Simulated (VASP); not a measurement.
Given:

```xyz
6
Lattice="1.6445 -2.8484 0.0000 1.6445 2.8484 0.0000 0.0000 0.0000 13.7921" Properties=species:S:1:pos:R:3 pbc="T T T"
Mo     1.6445     0.9495     3.4480
Mo     1.6445    -0.9495    10.3441
Se     1.6445     0.9495    12.0070
Se     1.6445    -0.9495     5.1109
Se     1.6445    -0.9495     1.7852
Se     1.6445     0.9495     8.6812
```

The numbers are results of MS2 meta-GGA, VASP's PBE PAW potentials (set 64) (plane waves; VASP), not measurements. Numerical set-up: 520 eV cut-off, 9×9×2 Γ-centred mesh, tetrahedra with Blöchl corrections, potentials Mo_sv Se.

The path is coarsely sampled, so an indirect gap can come out somewhat too large.

Problem. Give the energies of bands 17 to 30 at the high-symmetry points, in eV from the valence-band maximum.

Solution. 
```tsv
band	Γ	M	K	A	L	H
17	-2.32	-4.30	-4.28	-2.32	-4.10	-4.21
18	-2.31	-3.94	-4.14	-2.32	-4.10	-4.21
19	-2.31	-2.96	-3.68	-2.17	-2.94	-3.76
20	-1.27	-2.92	-3.68	-2.17	-2.94	-3.76
21	-1.27	-2.20	-3.22	-1.26	-2.15	-3.10
22	-1.25	-2.09	-3.22	-1.26	-2.15	-3.10
23	-1.25	-0.93	-2.32	-1.26	-0.91	-2.38
24	-1.20	-0.90	-2.32	-1.26	-0.91	-2.38
25	-0.79	-0.84	-0.17	-0.22	-0.79	-0.12
26	0.00	-0.74	-0.07	-0.22	-0.79	-0.12
27	2.95	1.90	1.42	2.96	1.91	1.43
28	2.96	1.92	1.42	2.96	1.91	1.43
29	2.98	2.21	2.35	2.98	2.31	2.63
30	2.99	2.41	2.97	3.06	2.31	2.63
```

The gap is indirect, 1.31 eV, from the valence maximum at Γ to the conduction minimum at K-Γ at 0.40.

The compound is MoSe2 in the 2H layered structure. It was relaxed first, which changed the volume by +7 %.
